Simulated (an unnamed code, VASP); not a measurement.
# GeCl2 in two plane-wave programs

One calculation is typed for both programs; each brings its own data sets. How far apart do they land? Of the first pair: The structure shown is the start of the unnamed-code relaxation below; VASP solves that cell, so the two are compared at the walk's first step.

Main program and level: unnamed code; plane waves, with VASP 6.6.1 beside it; PBE.

**1. The starting structure**

The cell holds 9 atoms: 3 Ge and 6 Cl. Cell: a = 3.939 Å, b = 10.421 Å, c = 29.200 Å, α = 90.0°, β = 90.0°, γ = 79.1°. It derives from GeCl2. Vacuum lies along c.

**2. The unnamed code: relaxation, PBE**

The unnamed code runs on its PAW soft_1 files.

The two programs are compared at the cell with which this relaxation starts, whose forces are those of its first step.

input.yaml

```yaml
crystal:
  lattice:
    - [3.9388706285, 0.0, 0.0]
    - [1.9694353143, 10.2334860795, 0.0]
    - [0.0, 0.0, 29.2]
  atoms:
    - { symbol: Ge, position: [-0.0325772823, 0.0, 0.3424657534] }
    - { symbol: Ge, position: [0.3659115797, 0.3333333333, 0.3424657534] }
    - { symbol: Ge, position: [0.6666668844, 0.6666666667, 0.3424657534] }
    - { symbol: Cl, position: [0.8533457058, 0.2222222222, 0.3928477718] }
    - { symbol: Cl, position: [0.2259275833, 0.5555555556, 0.3928477718] }
    - { symbol: Cl, position: [0.587393512, 0.8888888889, 0.3928477718] }
    - { symbol: Cl, position: [0.4799867951, 0.1111111111, 0.2920837351] }
    - { symbol: Cl, position: [0.7459400836, 0.4444444444, 0.2920837351] }
    - { symbol: Cl, position: [0.1074052997, 0.7777777778, 0.2920837351] }
  periodic: [true, true, false]
kpoints:
  mp_grid: { grid: [6, 6, 1] }
hamiltonian:
  xc: pbe
  pseudopotentials: { kind: paw, paw: { folder: soft_1 } }
scf:
  occupations: { method: fixed }
output:
  forces: true
  stress: true
  eigenvalues: true
  write_density: true
  write_potential: true
  elf: true
  volumetric_format: npy
relax:
  adjacent_minimum: "off"
  f_tol: 0.002
  max_steps: 120
  cell: { stress_2d_tol: 0.005 }
```

On the command line:

```sh
> dft run input.yaml --threads 8 --pin off --max-ram 16384MiB --backend cpu --events-out ev --progress --plain --runs-dir out
```

Numbers of over 12 decimals in the logs are rounded to 6 here.

The log of the run:

```text
Warning: the atoms were moved onto the symmetric positions of the space group found under crystal.symmetry.tolerance 1.0e-5 (fractional; no operation is sought that the atoms, as they stand in a round, miss by more than twice it, and no atom is moved by as much as it), and the run uses the moved positions. Before a round's move an operation carried an atom to 3.66e-6 Å from where it should land, the largest such dist [...]
Engine: dft, aarch64-unknown-linux-gnu
Pseudopotentials: kind: paw
Pseudopotential: Ge, paw, valence charge 14, recommended cutoff 420 eV (normal), soft_1/Ge.paw
Pseudopotential: Cl, paw, valence charge 7, recommended cutoff 420 eV (normal), soft_1/Cl.paw
Functional definition: PBE
  parameter kappa = 0.804
  parameter beta = 0.066725
  exchange = pbe_x(kappa = kappa, mu = beta*pi^2/3)
  correlation = pbe_c(beta = beta)
Crystal: 9 atoms, lattice volume = 1177.005 Å³
Basis set: ecut = 420 eV, 23133 PW (Γ), exchange–correlation on 54×144×400 points (8 copies of the dense FFT grid, shifted against one another)
Bands: 51, of which v1, the nominal top of the filled ones, is band 42 counted from 1 (41 counted from 0)
Symmetry: 2 space group operations
Space group: P-1 (ITA 2), of the structure as read, at distance tolerance 1.1e-4 Å
k-points: 20 of 36
Non-local potential: Ge, projectors of the file, l = 0: 2, l = 1: 2, l = 2: 3, l = 3: 1
Non-local potential: Cl, projectors of the file, l = 0: 2, l = 1: 2, l = 2: 1
PAW form: soft (Blöchl's): semilocal exchange-correlation on the pseudo side does not see the compensation charge
PAW one-centre angular grid: Ge, 590 points (default); XC on 64 Gauss nodes
PAW one-centre angular grid: Cl, 110 points (default); XC on 64 Gauss nodes
Initial density: superposition of atomic densities (neutral atoms: chi_scale 0, normalization atom)
Initial wavefunctions: pseudopotential atomic-orbital guess
Functional: x = pbe(κ = 0.804, μ = 0.219515), c = pbe(β = 0.066725)
SCF iter   1: F=—  HF=-19370.176690 eV  |F-HF|=—  |Δ(HF+E_count)|=         —  Δρ=1.33e-2  dr2=4.52e0  ethr=3.10e-3  ⟨swp⟩=6.0  Hψ=4129  notcnv=0  defer=131
preconditioner: auto → Resta (q_TF=auto, 1.757 Å⁻¹)  ε∞=1.6  [insulator: Δε(μ)=3.150 eV  Ē_g=10.240 eV  n_scr=96 (ndim 8)  ℏωp=8.0 eV  f_vac=0.777  ε∞_Penn≈1.6  vacuum switching on, ρ_ref=7.6e-3 e/Å³]
SCF iter   2: F=—  HF=-19368.947514 eV  |F-HF|=—  |Δ(HF+E_count)|=    1.23e0  Δρ=5.34e-3  dr2=2.96e-1  ethr=3.10e-3  ⟨swp⟩=3.5  Hψ=1944  notcnv=0  defer=132
SCF iter   3: F=—  HF=-19368.903919 eV  |F-HF|=—  |Δ(HF+E_count)|=   4.36e-2  Δρ=2.53e-3  dr2=5.73e-2  ethr=3.53e-4  ⟨swp⟩=4.0  Hψ=2522  notcnv=0  defer=139
SCF iter   4: F=—  HF=-19368.915181 eV  |F-HF|=—  |Δ(HF+E_count)|=   1.13e-2  Δρ=7.65e-4  dr2=5.04e-3  ethr=6.82e-5  ⟨swp⟩=3.7  Hψ=1497  notcnv=0  defer=140
SCF iter   5: F=—  HF=-19368.916065 eV  |F-HF|=—  |Δ(HF+E_count)|=   8.84e-4  Δρ=1.50e-4  dr2=2.01e-4  ethr=6.00e-6  ⟨swp⟩=2.1  Hψ=1863  notcnv=0  defer=140
SCF iter   6: F=—  HF=-19368.916300 eV  |F-HF|=—  |Δ(HF+E_count)|=   2.35e-4  Δρ=3.87e-5  dr2=2.16e-5  ethr=2.39e-7  ⟨swp⟩=4.0  Hψ=2305  notcnv=0  defer=140
SCF iter   7: F=—  HF=-19368.916422 eV  |F-HF|=—  |Δ(HF+E_count)|=   1.22e-4  Δρ=1.05e-5  dr2=1.66e-6  ethr=2.57e-8  ⟨swp⟩=2.0  Hψ=1500  notcnv=0  defer=140
SCF iter   8: F=—  HF=-19368.916423 eV  |F-HF|=—  |Δ(HF+E_count)|=   4.84e-7  Δρ=3.36e-6  dr2=3.10e-7  ethr=1.98e-9  ⟨swp⟩=3.0  Hψ=1875  notcnv=0  defer=140
SCF iter   9: F=-19368.916423 eV  HF=-19368.916423 eV  |F-HF|=3.12e-8  |Δ(HF+E_count)|=   1.09e-8  Δρ=1.47e-6  dr2=4.86e-8  ethr=1.19e-10  ⟨swp⟩=27.4  Hψ=10867  notcnv=0
SCF 1 converged in 9 iterations: F = -19368.916423 eV  dr2 = 4.86e-8
[...]
SCF iter   6: F=—  HF=-19368.973556 eV  |F-HF|=—  |Δ(HF+E_count)|=   8.67e-7  Δρ=5.50e-8  dr2=6.44e-11  ethr=5.81e-13 (applied; sched 1.00e-12)  ⟨swp⟩=3.9  Hψ=2432  notcnv=0  defer=140
SCF iter   7: F=—  HF=-19368.973556 eV  |F-HF|=—  |Δ(HF+E_count)|=   2.12e-8  Δρ=3.12e-8  dr2=2.33e-11  ethr=7.67e-14 (applied; sched 1.00e-12)  ⟨swp⟩=2.1  Hψ=1277  notcnv=0  defer=140
SCF iter   8: F=—  HF=-19368.973556 eV  |F-HF|=—  |Δ(HF+E_count)|=  4.44e-10  Δρ=1.61e-8  dr2=6.17e-12  ethr=2.78e-14 (applied; sched 1.00e-12)  ⟨swp⟩=2.4  Hψ=1397  notcnv=0  defer=140
SCF iter   9: F=—  HF=-19368.973556 eV  |F-HF|=—  |Δ(HF+E_count)|=  7.13e-10  Δρ=6.46e-9  dr2=9.86e-13  ethr=7.35e-15 (applied; sched 1.00e-12)  ⟨swp⟩=3.1  Hψ=2010  notcnv=0  defer=140
SCF iter  10: F=-19368.973556 eV  HF=-19368.973556 eV  |F-HF|=4.73e-11  |Δ(HF+E_count)|=  4.07e-10  Δρ=3.73e-10  dr2=3.47e-15  ethr=1.00e-12  ⟨swp⟩=20.8  Hψ=6473  notcnv=0
SCF 18 converged in 10 iterations: F = -19368.973556 eV  dr2 = 3.47e-15
relax step  18: F+E_penalty+E_count = -19368.97355571 eV  Δ(F+E_penalty+E_count) = -7.640e-6 eV  max|allowed force component| = 9.338e-4 eV/Å  Δτ_max = 0.0000 Å  P = -0.000 N/m  Ω = 1238.653 Å³  fix = [c, alpha, beta]  reactions: c -0.000 N/m; alpha +0.000, beta -0.000 N/m/rad  stress off target by 1.02e-3 N/m on what of the cell is left free  SCF on the basis re-selected at this cell (its energy is not comparable with the rows above)  (10 SCF iters)
basis re-selected at this cell: Δ(F+E_penalty+E_count) = -7.640e-6 eV, ΔP = -0.000 N/m vs the last step (what re-selecting the basis moved, of the pressure what is left beyond the Pulay correction that the steps carried, after the strain that the cell walked since its last selection, with what the two solves' SCF thresholds leave and, on support functions, any second-order correction that the steps lacked; it is no m [...]
WARN: The output density's exchange-correlation potential varies sharply where the density is thin. Do not read a vacuum level from v_tot or v_xc, or from such a field of the output density. On a cell that repeats whose density bears no net charge and no dipole along the vacuum's axis use v_es (v_loc + v_h of the components); under efield.dipole_correction with no amplitude use v_es + v_field, which holds any externa [...]
SCF converged after 10 iterations
Free energy (F): -19368.973556 eV
Harris-Foulkes:  -19368.973556 eV  (|F-HF|=4.73e-11)
Internal energy: -19368.973556 eV  (E = F + TS)
E sigma→0 (E₀):  -19368.973556 eV
Fermi energy:    -7.010835 eV
--- Per-component energies (eV) ---
  E_band       = -1581.792830
  E_kinetic    = 1181.064931
  E_local      = -98732.747390  (includes V_loc(G=0)·N_el)
  E_nonlocal   = 817.653453
  E_hartree    = 48440.839715
  E_xc         = -858.506825
  E_vxc        = -890.479992  (∫ρ·V_xc dr)
  E_paw        = -9964.991336  (= ΣΔE_a)
  E_vpaw       = -838.963964  (= ΣTr[D̂ρ^β])
  E_aug_tail   = 0.000706  (compensation charges beyond the density's cutoff)
  E_ewald      = 39747.713190
  E_smearing   = -0.000000  (= −TS)
  E_closure    = -0.000000  (closes the sum)
  Σ components = -19368.973556   (vs F -19368.973556, Δ=0.00e0)
--- Forces (eV/Å), atoms counted from 1 ---
  atom   1  Ge    -0.00049690     0.00067385    -0.00093377
  atom   2  Ge     0.00049690    -0.00067385     0.00093377
  atom   3  Ge     0.00000000     0.00000000     0.00000000
  atom   4  Cl    -0.00065054     0.00021045    -0.00088399
  atom   5  Cl     0.00024401     0.00066179    -0.00003388
  atom   6  Cl     0.00014299    -0.00053026     0.00043454
  atom   7  Cl     0.00065054    -0.00021045     0.00088399
  atom   8  Cl    -0.00014299     0.00053026    -0.00043454
  atom   9  Cl    -0.00024401    -0.00066179     0.00003388
  max |Σ_I F_I| component: 1.08e-19 eV/Å
--- 2D stress c σ (N/m, compression-positive) ---
        0.000217      -0.000132       0.000000
       -0.000132      -0.001009      -0.000000
        0.000000      -0.000000      -0.000000
  P = ½ c Tr σ = -0.0004 N/m
--- Band table (eV; the first three rows and the last of 20) ---
  k-point 0: bands = [... 38 lower, -8.2668, -7.8419, -7.4962, -7.3505, -4.3572, -3.5308, -3.2674, -3.0345, ... 5 higher]
  k-point 1: bands = [... 38 lower, -8.3000, -7.7447, -7.5259, -7.3248, -4.2966, -3.5201, -3.2857, -2.9870, ... 5 higher]
  k-point 2: bands = [... 38 lower, -8.3111, -7.6220, -7.5311, -7.3068, -4.1737, -3.4598, -3.2974, -2.9327, ... 5 higher]
  k-point 19: bands = [... 38 lower, -8.4131, -7.5180, -7.1950, -7.0323, -3.2826, -3.1444, -2.6821, -2.2966, ... 5 higher]
--- Relaxed structure (16 steps of the walk, 14 accepted, 2 SCFs on fresh bases) ---
  F+E_penalty+E_count = -19368.97355571 eV   max|allowed force component| = 9.338e-4 eV/Å   (the final SCF, on the basis selected at the relaxed cell)
  cell:  # Å, volume = 1238.6528 Å³
    - [4.140352, -0.071128, 0]
    - [1.885380, 10.213023, 0]
    - [0, 0, 29.2]
  atoms:
    - { symbol: Ge, position: [-0.038405, -0.00349699, 0.344963] }
    - { symbol: Ge, position: [0.371738, 0.336830, 0.339969] }
    - { symbol: Ge, position: [0.666667, 0.666667, 0.342466] }
    - { symbol: Cl, position: [0.789972, 0.249839, 0.392732] }
    - { symbol: Cl, position: [0.221472, 0.549057, 0.388738] }
    - { symbol: Cl, position: [0.624895, 0.878102, 0.395238] }
    - { symbol: Cl, position: [0.543361, 0.083495, 0.292200] }
    - { symbol: Cl, position: [0.708439, 0.455231, 0.289693] }
    - { symbol: Cl, position: [0.111861, 0.784277, 0.296194] }
```

Wall time 4.2 min (8 threads of Arm Neoverse V2, shared host); peak memory 3.5 GiB.

The column dr2 measures how far the density is from self-consistency, as an energy; F and HF (Harris–Foulkes) agree once it is small.

**3. VASP: single point, PBE, start cell, pair 1**

The same cell, functional and mesh now go to VASP, with its own data sets.

Lines of VASP's logs that name or quote its potential files are left out.

INCAR

```
SYSTEM = GeCl2
PREC = Accurate
ENCUT = 410
EDIFF = 1E-06
NELM = 120
ISMEAR = 0
SIGMA = 0.01
LREAL = .FALSE.
ALGO = Normal
GGA = PE
NBANDS = 52
LORBIT = 11
LWAVE = .FALSE.
LCHARG = .FALSE.
ISIF = 2
LDIPOL = .TRUE.
IDIPOL = 3
DIPOL = 0.5 0.5 0.342
LVHAR = .TRUE.
LASPH = .TRUE.
GGA_COMPAT = .FALSE.
EFERMI = MIDGAP
NELMDL = -8
KPAR = 2
```

POSCAR

```
GeCl2
1.0
    3.9388710000      0.0000000000      0.0000000000
    1.9694350000     10.2334860000      0.0000000000
    0.0000000000      0.0000000000     29.2000000000
Ge Cl
3 6
Direct
    0.9674221370      0.0000000000      0.3424657534
    0.3659111118      0.3333333333      0.3424657534
    0.6666667513      0.6666666667      0.3424657534
    0.8533459912      0.2222222222      0.3928477740
    0.2259277962      0.5555555556      0.3928477740
    0.5873934717      0.8888888889      0.3928477740
    0.4799872575      0.1111111111      0.2920837329
    0.7459400309      0.4444444444      0.2920837329
    0.1074054525      0.7777777778      0.2920837329
```

KPOINTS

```
Automatic mesh
0
Gamma
6 6 1
0 0 0
```

The projector-augmented-wave data sets are Ge_d and Cl (PBE family, release 64).

On the command line:

```sh
> mpirun -np 2 vasp_std
```

The log of the run:

```text
[banner, memory and clock lines left out]
running    2 mpi-ranks, on    1 nodes
 distrk:  each k-point on    1 cores,    2 groups
 distr:  one band on    1 cores,    1 groups

 POSCAR found type information on POSCAR GeCl
 POSCAR found :  2 types and       9 ions
 LDA part: xc-table for (Slater+PW92), standard interpolation
 POSCAR, INCAR and KPOINTS ok, starting setup
 FFT: planning ... GRIDC
 FFT: planning ... GRID_SOFT
 FFT: planning ... GRID
 WAVECAR not read
 entering main loop
       N       E                     dE             d eps       ncg     rms          rms(c)
DAV:   1     0.711428125542E+03    0.71143E+03   -0.30402E+04  2432   0.119E+03
DAV:   2     0.123623222500E+03   -0.58780E+03   -0.57301E+03  3124   0.257E+02
DAV:   3    -0.235037145903E+02   -0.14713E+03   -0.14584E+03  2568   0.140E+02
DAV:   4    -0.324001467707E+02   -0.88964E+01   -0.87799E+01  2680   0.449E+01
DAV:   5    -0.327024629161E+02   -0.30232E+00   -0.30091E+00  2848   0.910E+00
DAV:   6    -0.327095488656E+02   -0.70859E-02   -0.70750E-02  2752   0.134E+00
DAV:   7    -0.327098732866E+02   -0.32442E-03   -0.32440E-03  2972   0.281E-01
DAV:   8    -0.327098868706E+02   -0.13584E-04   -0.13583E-04  2812   0.527E-02    0.957E+00
DAV:   9    -0.314483326557E+02    0.12616E+01   -0.21585E+00  2664   0.842E+00    0.621E+00
DAV:  10    -0.314590824650E+02   -0.10750E-01   -0.72548E-01  2364   0.315E+00    0.237E+00
DAV:  11    -0.314634124139E+02   -0.43299E-02   -0.10666E-01  2632   0.245E+00    0.317E-01
DAV:  12    -0.314628587835E+02    0.55363E-03   -0.10035E-02  2556   0.693E-01    0.185E-01
DAV:  13    -0.314637360883E+02   -0.87730E-03   -0.16768E-03  2588   0.170E-01    0.883E-02
DAV:  14    -0.314645383196E+02   -0.80223E-03   -0.30792E-04  2288   0.796E-02    0.238E-02
DAV:  15    -0.314648329508E+02   -0.29463E-03   -0.56438E-05  2564   0.339E-02    0.137E-02
DAV:  16    -0.314651666961E+02   -0.33375E-03   -0.39454E-05  2328   0.250E-02    0.686E-03
DAV:  17    -0.314653576962E+02   -0.19100E-03   -0.23319E-05  2240   0.138E-02    0.628E-03
DAV:  18    -0.314655507981E+02   -0.19310E-03   -0.28817E-05  2048   0.123E-02    0.340E-03
DAV:  19    -0.314656188760E+02   -0.68078E-04   -0.86137E-06  2000   0.807E-03    0.161E-03
DAV:  20    -0.314656453979E+02   -0.26522E-04   -0.17725E-06  1720   0.439E-03    0.756E-04
DAV:  21    -0.314656518014E+02   -0.64035E-05   -0.33969E-07  1616   0.224E-03    0.899E-04
DAV:  22    -0.314656536037E+02   -0.18023E-05   -0.75342E-08  1292   0.152E-03    0.633E-04
DAV:  23    -0.314656579200E+02   -0.43163E-05   -0.42247E-07  1548   0.178E-03    0.391E-04
DAV:  24    -0.314656583503E+02   -0.43036E-06   -0.37430E-08  1324   0.951E-04
   1 F= -.31465658E+02 E0= -.31465658E+02  d E =0.000000E+00
```

[end of part 1 of 2]

[Lines on the potential files, build, host, timing and source positions are cut from VASP's logs without a mark.]

[Logs are printed without paths, hosts, clocks, repeated set-up lines and the standing remarks that a program may print on its own settings, such as how far it seeks lower states.]

[Hosts, paths, dates, database ids (printed as entryN), source tags and the programs' standing remarks are cut or masked in the printed files.]

[VASP runs that did not converge can be left out without a line of their own.]
